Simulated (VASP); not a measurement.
# LaMg2: accuracy against cost in the smearing and speed settings, part 2 of 5

A convergence test on LaMg2: the smearing and speed settings. The series runs use r2SCAN. The start is a cell from a database of measured crystal structures.

VASP 6.6.1; r2SCAN; plane waves and PAW (La, Mg).

Still holding for the runs below: The k-mesh is coarse for a metal.

So far. Step 5 (Smearing: ISMEAR = 0, SIGMA = 0.2): Against the run before the energy at zero width moves by +1.54 meV an atom and the pressure by +0.03 GPa, after 16 cycles in 59 s. The entropy term T·S comes to 13.29 meV an atom in size.

## Step 6: Smearing: ISMEAR = 0, SIGMA = 0.5

File INCAR:

```
SYSTEM = LaMg2
PREC = Accurate
ENCUT = 400
EDIFF = 1E-06
NELM = 100
ISMEAR = 0
SIGMA = 0.5
LREAL = .FALSE.
ALGO = Normal
METAGGA = R2SCAN
LASPH = .TRUE.
NBANDS = 21
LORBIT = 11
LWAVE = .FALSE.
LCHARG = .FALSE.
KPAR = 8
ISIF = 2
```

File POSCAR:

```
LaMg2
1.0
    0.0000000000      4.4050000000      4.4050000000
    4.4050000000      0.0000000000      4.4050000000
    4.4050000000      4.4050000000      0.0000000000
La Mg
2 4
Direct
    0.7500000000      0.7500000000      0.7500000000
    0.5000000000      0.5000000000      0.5000000000
    0.1250000000      0.1250000000      0.1250000000
    0.6250000000      0.1250000000      0.1250000000
    0.1250000000      0.1250000000      0.6250000000
    0.1250000000      0.6250000000      0.1250000000
```

File KPOINTS:

```
Automatic mesh
0
Gamma
5 5 5
0 0 0
```

Potentials, in the order of the species: La and Mg (PBE family, release 64).

Launch:

```bash
> mpirun -np 8 vasp_std
```

Log:

```text
[... set-up lines as in an earlier step ...]
 entering main loop
       N       E                     dE             d eps       ncg     rms          rms(c)
DAV:   1     0.232137034408E+03    0.23214E+03   -0.93206E+03   420   0.133E+03
DAV:   2    -0.263788505926E+02   -0.25852E+03   -0.25375E+03   700   0.301E+02
DAV:   3    -0.799699645688E+02   -0.53591E+02   -0.52585E+02   682   0.164E+02
DAV:   4    -0.841076813092E+02   -0.41377E+01   -0.39130E+01   840   0.432E+01
[...]
DAV:  13    -0.773263936044E+02   -0.80050E-05   -0.10547E-05   560   0.263E-02    0.492E-03
DAV:  14    -0.773263916828E+02    0.19216E-05   -0.39018E-06   536   0.190E-02    0.190E-03
DAV:  15    -0.773263908856E+02    0.79721E-06   -0.13682E-06   376   0.162E-02
   1 F= -.77326391E+02 E0= -.76985113E+02  d E =-.682556E+00
```

Wall time 65 s (8 MPI ranks of Intel Xeon Platinum 8488C (Sapphire Rapids), shared host); peak memory 2.4 GiB; 8.5 min of CPU time.

Parts of OUTCAR (step 6):

```text
  Total       -0.0205014     -0.0205014     -0.0205014      0.0000000     -0.0000000     -0.0000000
  in kB       -0.1921436     -0.1921436     -0.1921436      0.0000000     -0.0000000     -0.0000000
  external PRESSURE =      -0.1921436 kB  Pullay stress =       0.0000000 kB

 POSITION                                       TOTAL-FORCE (eV/Angst)
 -----------------------------------------------------------------------------------
      6.60750      6.60750      6.60750         0.000000      0.000000      0.000000
      4.40500      4.40500      4.40500        -0.000000     -0.000000     -0.000000
      1.10125      1.10125      1.10125         0.000000      0.000000     -0.000000
      1.10125      3.30375      3.30375         0.000000      0.000000     -0.000000
      3.30375      3.30375      1.10125         0.000000      0.000000     -0.000000
      3.30375      1.10125      3.30375         0.000000      0.000000     -0.000000
 -----------------------------------------------------------------------------------
    total drift:                               -0.000000     -0.000000     -0.000000

  FREE ENERGIE OF THE ION-ELECTRON SYSTEM (eV)
  ---------------------------------------------------
  free  energy   TOTEN  =       -77.3263908856 eV

  energy  without entropy=      -76.6438348535  energy(sigma->0) =      -76.98511287

[... 2 parts as in an earlier step ...]

[... 1 further part left out ...]
[key lines of the parts left out:]
E-fermi :   4.6810
```

Against the run before the energy at zero width moves by +6.01 meV an atom and the pressure by +0.35 GPa, after 15 cycles in 65 s. The entropy term T·S comes to 113.76 meV an atom in size.

## Step 7: Smearing: ISMEAR = 1, SIGMA = 0.01

Edit INCAR of step 6 so:

```diff
@@ -5,4 +5,4 @@
 NELM = 100
-ISMEAR = 0
-SIGMA = 0.5
+ISMEAR = 1
+SIGMA = 0.01
 LREAL = .FALSE.
```

POSCAR is that of step 6.

KPOINTS is that of step 6.

Launch:

```bash
> mpirun -np 8 vasp_std
```

Log:

```text
[... set-up lines as in an earlier step ...]
 entering main loop
       N       E                     dE             d eps       ncg     rms          rms(c)
DAV:   1     0.232841238337E+03    0.23284E+03   -0.93206E+03   420   0.133E+03
DAV:   2    -0.259583193835E+02   -0.25880E+03   -0.25436E+03   700   0.301E+02
DAV:   3    -0.797884089987E+02   -0.53830E+02   -0.53122E+02   682   0.163E+02
DAV:   4    -0.837625887836E+02   -0.39742E+01   -0.38580E+01   840   0.431E+01
[...]
DAV:  13    -0.770300291986E+02   -0.10319E-04   -0.31008E-05   736   0.419E-02    0.901E-03
DAV:  14    -0.770300231869E+02    0.60116E-05   -0.32192E-05   696   0.289E-02    0.186E-03
DAV:  15    -0.770300222535E+02    0.93349E-06   -0.17129E-06   440   0.119E-02
   1 F= -.77030022E+02 E0= -.77029935E+02  d E =-.262912E-03
```

Elapsed: 51 s, on 8 MPI ranks; peak memory 2.4 GiB; 6.7 min of CPU time.

Parts of OUTCAR (step 7):

```text
  Total       -0.4271543     -0.4271543     -0.4271543     -0.0000000     -0.0000000     -0.0000000
  in kB       -4.0033872     -4.0033872     -4.0033872     -0.0000000     -0.0000000     -0.0000000
  external PRESSURE =      -4.0033872 kB  Pullay stress =       0.0000000 kB

  FREE ENERGIE OF THE ION-ELECTRON SYSTEM (eV)
  ---------------------------------------------------
  free  energy   TOTEN  =       -77.0300222535 eV

  energy  without entropy=      -77.0297593414  energy(sigma->0) =      -77.02993462

[... 3 parts as in an earlier step ...]

[... 1 further part left out ...]
[key lines of the parts left out:]
E-fermi :   4.6902
```

Against the first of the series the energy at zero width moves by +0.01 meV an atom while the pressure stays within 0.01 GPa, after 15 cycles in 51 s. The entropy term T·S comes to 0.04 meV an atom in size.

## Step 8: Smearing: ISMEAR = 1, SIGMA = 0.05

Edit INCAR of step 7 so:

```diff
@@ -6,3 +6,3 @@
 ISMEAR = 1
-SIGMA = 0.01
+SIGMA = 0.05
 LREAL = .FALSE.
```

POSCAR is that of step 7.

KPOINTS is that of step 7.

Launch:

```bash
> mpirun -np 8 vasp_std
```

Log:

```text
[... set-up lines as in an earlier step ...]
 entering main loop
       N       E                     dE             d eps       ncg     rms          rms(c)
DAV:   1     0.232840092125E+03    0.23284E+03   -0.93206E+03   420   0.133E+03
DAV:   2    -0.259624252355E+02   -0.25880E+03   -0.25431E+03   700   0.301E+02
DAV:   3    -0.797881671950E+02   -0.53826E+02   -0.53101E+02   682   0.164E+02
DAV:   4    -0.837631021991E+02   -0.39749E+01   -0.38567E+01   840   0.431E+01
[...]
DAV:  13    -0.770310685505E+02   -0.10405E-04   -0.31549E-05   736   0.446E-02    0.899E-03
DAV:  14    -0.770310625766E+02    0.59740E-05   -0.32034E-05   704   0.288E-02    0.185E-03
DAV:  15    -0.770310616267E+02    0.94992E-06   -0.16668E-06   440   0.118E-02
   1 F= -.77031062E+02 E0= -.77030671E+02  d E =-.117282E-02
```

Run time: 52 s. Hardware: 8 MPI ranks; peak memory 2.5 GiB.

From OUTCAR (step 8):

```text
  Total       -0.4268172     -0.4268172     -0.4268172     -0.0000000      0.0000000     -0.0000000
  in kB       -4.0002278     -4.0002278     -4.0002278     -0.0000000      0.0000000     -0.0000000
  external PRESSURE =      -4.0002278 kB  Pullay stress =       0.0000000 kB

 POSITION                                       TOTAL-FORCE (eV/Angst)
 -----------------------------------------------------------------------------------
      6.60750      6.60750      6.60750         0.000000      0.000000      0.000000
      4.40500      4.40500      4.40500        -0.000000     -0.000000     -0.000000
      1.10125      1.10125      1.10125         0.000000     -0.000000     -0.000000
      1.10125      3.30375      3.30375         0.000000     -0.000000      0.000000
      3.30375      3.30375      1.10125         0.000000     -0.000000     -0.000000
      3.30375      1.10125      3.30375         0.000000     -0.000000      0.000000
 -----------------------------------------------------------------------------------
    total drift:                               -0.000000     -0.000000     -0.000000

  FREE ENERGIE OF THE ION-ELECTRON SYSTEM (eV)
  ---------------------------------------------------
  free  energy   TOTEN  =       -77.0310616267 eV

  energy  without entropy=      -77.0298888025  energy(sigma->0) =      -77.03067069

[... 2 parts as in an earlier step ...]

[... 1 further part left out ...]
[key lines of the parts left out:]
E-fermi :   4.6864
```

Against the run before the energy at zero width moves by -0.12 meV an atom while the pressure stays within 0.01 GPa, after 15 cycles in 52 s. The entropy term T·S comes to 0.20 meV an atom in size.

## Step 9: Smearing: ISMEAR = 1, SIGMA = 0.1

Edit INCAR of step 8 so:

```diff
@@ -6,3 +6,3 @@
 ISMEAR = 1
-SIGMA = 0.05
+SIGMA = 0.1
 LREAL = .FALSE.
```

POSCAR is that of step 8.

KPOINTS is that of step 8.

Launch:

```bash
> mpirun -np 8 vasp_std
```

Log:

```text
[... set-up lines as in an earlier step ...]
 entering main loop
       N       E                     dE             d eps       ncg     rms          rms(c)
DAV:   1     0.232837710848E+03    0.23284E+03   -0.93206E+03   420   0.133E+03
DAV:   2    -0.259661412629E+02   -0.25880E+03   -0.25427E+03   700   0.301E+02
DAV:   3    -0.797864084618E+02   -0.53820E+02   -0.53112E+02   682   0.164E+02
DAV:   4    -0.837643078353E+02   -0.39779E+01   -0.38555E+01   840   0.431E+01
[...]
DAV:  13    -0.770303821403E+02   -0.93971E-05   -0.34173E-05   736   0.419E-02    0.930E-03
DAV:  14    -0.770303760909E+02    0.60493E-05   -0.35350E-05   720   0.302E-02    0.194E-03
DAV:  15    -0.770303751278E+02    0.96318E-06   -0.17098E-06   440   0.117E-02
   1 F= -.77030375E+02 E0= -.77032313E+02  d E =0.581262E-02
```

Elapsed: 54 s, on 8 MPI ranks; peak memory 2.5 GiB; 7.1 min of CPU time.

From OUTCAR (step 9):

```text
  Total       -0.4297657     -0.4297657     -0.4297657     -0.0000000      0.0000000     -0.0000000
  in kB       -4.0278619     -4.0278619     -4.0278619     -0.0000000      0.0000000     -0.0000000
  external PRESSURE =      -4.0278619 kB  Pullay stress =       0.0000000 kB

 POSITION                                       TOTAL-FORCE (eV/Angst)
 -----------------------------------------------------------------------------------
      6.60750      6.60750      6.60750        -0.000000     -0.000000     -0.000000
      4.40500      4.40500      4.40500         0.000000      0.000000      0.000000
      1.10125      1.10125      1.10125        -0.000000     -0.000000      0.000000
      1.10125      3.30375      3.30375        -0.000000     -0.000000      0.000000
      3.30375      3.30375      1.10125        -0.000000     -0.000000      0.000000
      3.30375      1.10125      3.30375        -0.000000     -0.000000      0.000000
 -----------------------------------------------------------------------------------
    total drift:                               -0.000000     -0.000000     -0.000000

  FREE ENERGIE OF THE ION-ELECTRON SYSTEM (eV)
  ---------------------------------------------------
  free  energy   TOTEN  =       -77.0303751278 eV

  energy  without entropy=      -77.0361877494  energy(sigma->0) =      -77.03231267

[... 2 parts as in an earlier step ...]

[... 1 further part left out ...]
[key lines of the parts left out:]
E-fermi :   4.6859
```

Against the run before the energy at zero width moves by -0.27 meV an atom while the pressure stays within 0.01 GPa, after 15 cycles in 54 s. The entropy term T·S comes to 0.97 meV an atom in size.

## Step 10: Smearing: ISMEAR = 1, SIGMA = 0.2

Edit INCAR of step 9 so:

```diff
@@ -6,3 +6,3 @@
 ISMEAR = 1
-SIGMA = 0.1
+SIGMA = 0.2
 LREAL = .FALSE.
```

POSCAR is that of step 9.

KPOINTS is that of step 9.

Launch:

```bash
> mpirun -np 8 vasp_std
```

Log:

```text
[... set-up lines as in an earlier step ...]
 entering main loop
       N       E                     dE             d eps       ncg     rms          rms(c)
DAV:   1     0.232828312441E+03    0.23283E+03   -0.93206E+03   420   0.133E+03
DAV:   2    -0.259699916315E+02   -0.25880E+03   -0.25423E+03   700   0.301E+02
DAV:   3    -0.797884851886E+02   -0.53818E+02   -0.53029E+02   682   0.164E+02
DAV:   4    -0.837666525009E+02   -0.39782E+01   -0.38410E+01   840   0.430E+01
[...]
DAV:  13    -0.770211562358E+02   -0.11640E-04   -0.28550E-05   760   0.407E-02    0.965E-03
DAV:  14    -0.770211486962E+02    0.75395E-05   -0.33742E-05   680   0.302E-02    0.161E-03
DAV:  15    -0.770211479719E+02    0.72433E-06   -0.18083E-06   432   0.118E-02
   1 F= -.77021148E+02 E0= -.77028915E+02  d E =0.233025E-01
```

It took 60 s on 8 MPI ranks; peak memory 2.5 GiB; 7.9 min of CPU time.

Parts of OUTCAR (step 10):

```text
  Total       -0.4562182     -0.4562182     -0.4562182     -0.0000000      0.0000000     -0.0000000
  in kB       -4.2757814     -4.2757814     -4.2757814     -0.0000000      0.0000000     -0.0000000
  external PRESSURE =      -4.2757814 kB  Pullay stress =       0.0000000 kB

 POSITION                                       TOTAL-FORCE (eV/Angst)
 -----------------------------------------------------------------------------------
      6.60750      6.60750      6.60750         0.000000      0.000000      0.000000
      4.40500      4.40500      4.40500         0.000000     -0.000000     -0.000000
      1.10125      1.10125      1.10125        -0.000000     -0.000000      0.000000
      1.10125      3.30375      3.30375        -0.000000     -0.000000      0.000000
      3.30375      3.30375      1.10125        -0.000000     -0.000000      0.000000
      3.30375      1.10125      3.30375        -0.000000     -0.000000      0.000000
 -----------------------------------------------------------------------------------
    total drift:                               -0.000000     -0.000000     -0.000000

  FREE ENERGIE OF THE ION-ELECTRON SYSTEM (eV)
  ---------------------------------------------------
  free  energy   TOTEN  =       -77.0211479719 eV

  energy  without entropy=      -77.0444505171  energy(sigma->0) =      -77.02891549

[... 2 parts as in an earlier step ...]

[... 1 further part left out ...]
[key lines of the parts left out:]
E-fermi :   4.6748
```

Against the run before the energy at zero width moves by +0.57 meV an atom and the pressure by -0.02 GPa, after 15 cycles in 60 s. The entropy term T·S comes to 3.88 meV an atom in size.

## Step 11: Smearing: ISMEAR = 1, SIGMA = 0.5

Edit INCAR of step 10 so:

```diff
@@ -6,3 +6,3 @@
 ISMEAR = 1
-SIGMA = 0.2
+SIGMA = 0.5
 LREAL = .FALSE.
```

POSCAR is that of step 10.

KPOINTS is that of step 10.

Launch:

```bash
> mpirun -np 8 vasp_std
```

Log:

```text
[... set-up lines as in an earlier step ...]
 entering main loop
       N       E                     dE             d eps       ncg     rms          rms(c)
DAV:   1     0.232750280342E+03    0.23275E+03   -0.93206E+03   420   0.133E+03
DAV:   2    -0.260077167985E+02   -0.25876E+03   -0.25412E+03   700   0.301E+02
DAV:   3    -0.797784981630E+02   -0.53771E+02   -0.52772E+02   682   0.164E+02
DAV:   4    -0.837706938314E+02   -0.39922E+01   -0.38120E+01   840   0.430E+01
[...]
DAV:  13    -0.769841920356E+02   -0.24256E-05   -0.32165E-05   728   0.330E-02    0.642E-03
DAV:  14    -0.769841903291E+02    0.17065E-05   -0.35009E-05   672   0.244E-02    0.209E-03
DAV:  15    -0.769841902881E+02    0.40972E-07   -0.89230E-07   464   0.172E-02
   1 F= -.76984190E+02 E0= -.77000621E+02  d E =0.492920E-01
```

Wall time 68 s (8 MPI ranks); peak memory 2.5 GiB; 8.9 min of CPU time.

From OUTCAR (step 11):

```text
  Total       -0.4152375     -0.4152375     -0.4152375      0.0000000      0.0000000      0.0000000
  in kB       -3.8917002     -3.8917002     -3.8917002      0.0000000      0.0000000      0.0000000
  external PRESSURE =      -3.8917002 kB  Pullay stress =       0.0000000 kB

 POSITION                                       TOTAL-FORCE (eV/Angst)
 -----------------------------------------------------------------------------------
      6.60750      6.60750      6.60750        -0.000000     -0.000000     -0.000000
      4.40500      4.40500      4.40500         0.000000      0.000000      0.000000
      1.10125      1.10125      1.10125        -0.000000      0.000000     -0.000000
      1.10125      3.30375      3.30375        -0.000000      0.000000     -0.000000
      3.30375      3.30375      1.10125        -0.000000      0.000000     -0.000000
      3.30375      1.10125      3.30375        -0.000000      0.000000     -0.000000
 -----------------------------------------------------------------------------------
    total drift:                               -0.000000     -0.000000     -0.000000

  FREE ENERGIE OF THE ION-ELECTRON SYSTEM (eV)
  ---------------------------------------------------
  free  energy   TOTEN  =       -76.9841902881 eV

  energy  without entropy=      -77.0334823371  energy(sigma->0) =      -77.00062097

[... 2 parts as in an earlier step ...]

[... 1 further part left out ...]
[key lines of the parts left out:]
E-fermi :   4.6742
```

Against the run before the energy at zero width moves by +4.72 meV an atom and the pressure by +0.04 GPa, after 15 cycles in 68 s. The entropy term T·S comes to 8.22 meV an atom in size.

## Step 12: Smearing: ISMEAR = -5

Edit INCAR of step 11 so:

```diff
@@ -5,4 +5,4 @@
 NELM = 100
-ISMEAR = 1
-SIGMA = 0.5
+ISMEAR = -5
+SIGMA = 0.05
 LREAL = .FALSE.
```

POSCAR is that of step 11.

KPOINTS is that of step 11.

Launch:

```bash
> mpirun -np 8 vasp_std
```

Log:

```text
[... set-up lines as in an earlier step ...]
 entering main loop
       N       E                     dE             d eps       ncg     rms          rms(c)
DAV:   1     0.232840408427E+03    0.23284E+03   -0.93206E+03   420   0.133E+03
DAV:   2    -0.260334504266E+02   -0.25887E+03   -0.25435E+03   700   0.301E+02
DAV:   3    -0.797758740100E+02   -0.53742E+02   -0.53056E+02   682   0.163E+02
DAV:   4    -0.837689711959E+02   -0.39931E+01   -0.38250E+01   840   0.430E+01
[...]
DAV:  16    -0.770108923846E+02    0.33104E-05   -0.30166E-07   360   0.958E-03    0.638E-04
DAV:  17    -0.770108896224E+02    0.27622E-05   -0.18976E-07   360   0.836E-03    0.232E-04
DAV:  18    -0.770108890905E+02    0.53191E-06   -0.12256E-07   360   0.569E-03
   1 F= -.77010889E+02 E0= -.77010889E+02  d E =0.000000E+00
 -----------------------------------------------------------------------------
|                                                                             |
|           W    W    AA    RRRRR   N    N  II  N    N   GGGG   !!!           |
|           W    W   A  A   R    R  NN   N  II  NN   N  G    G  !!!           |
|           W    W  A    A  R    R  N N  N  II  N N  N  G       !!!           |
|           W WW W  AAAAAA  RRRRR   N  N N  II  N  N N  G  GGG   !            |
|           WW  WW  A    A  R   R   N   NN  II  N   NN  G    G                |
|           W    W  A    A  R    R  N    N  II  N    N   GGGG   !!!           |
|                                                                             |
|     Tetrahedron method does not include variations of the Fermi             |
|     occupations, so forces and stress will be inaccurate. We suggest        |
|     using a different smearing scheme ISMEAR = 1 or 2 for metals in         |
|     relaxations.                                                            |
|                                                                             |
 -----------------------------------------------------------------------------
```

The job ended after 75 s (8 MPI ranks; peak memory 2.5 GiB; 9.9 min of CPU time).

From OUTCAR (step 12):

```text
  Total       -0.4634674     -0.4634674     -0.4634674      0.0000000      0.0000000      0.0000000
  in kB       -4.3437225     -4.3437225     -4.3437225      0.0000000      0.0000000      0.0000000
  external PRESSURE =      -4.3437225 kB  Pullay stress =       0.0000000 kB

 POSITION                                       TOTAL-FORCE (eV/Angst)
 -----------------------------------------------------------------------------------
      6.60750      6.60750      6.60750        -0.000000     -0.000000     -0.000000
      4.40500      4.40500      4.40500         0.000000      0.000000      0.000000
      1.10125      1.10125      1.10125        -0.000000     -0.000000     -0.000000
      1.10125      3.30375      3.30375        -0.000000     -0.000000     -0.000000
      3.30375      3.30375      1.10125        -0.000000     -0.000000     -0.000000
      3.30375      1.10125      3.30375        -0.000000     -0.000000     -0.000000
 -----------------------------------------------------------------------------------
    total drift:                               -0.000000     -0.000000     -0.000000

  FREE ENERGIE OF THE ION-ELECTRON SYSTEM (eV)
  ---------------------------------------------------
  free  energy   TOTEN  =       -77.0108890905 eV

  energy  without entropy=      -77.0108890905  energy(sigma->0) =      -77.01088909

[... 2 parts as in an earlier step ...]

[... 1 further part left out ...]
[key lines of the parts left out:]
E-fermi :   4.6949
```

With tetrahedra the forces and stress of a metal are not exact derivatives of the energy.

Against the first of the series the energy at zero width moves by +3.19 meV an atom and the pressure by -0.03 GPa, after 18 cycles in 75 s.

[end of part 2 of 5]

[Lines on the potential files, build, host, timing and source positions are cut from VASP's logs without a mark.]

[Logs are printed without paths, hosts, clocks, repeated set-up lines and the standing remarks that a program may print on its own settings, such as how far it seeks lower states.]

[Hosts, paths, dates, database ids (printed as entryN), source tags and the programs' standing remarks are cut or masked in the printed files.]

[A measured line is paired with the nearest computed mode of its activity, which favours agreement.]

[In band tables of VASP the shares of atoms and orbitals are scaled to a sum of 1 inside the atoms' spheres.]
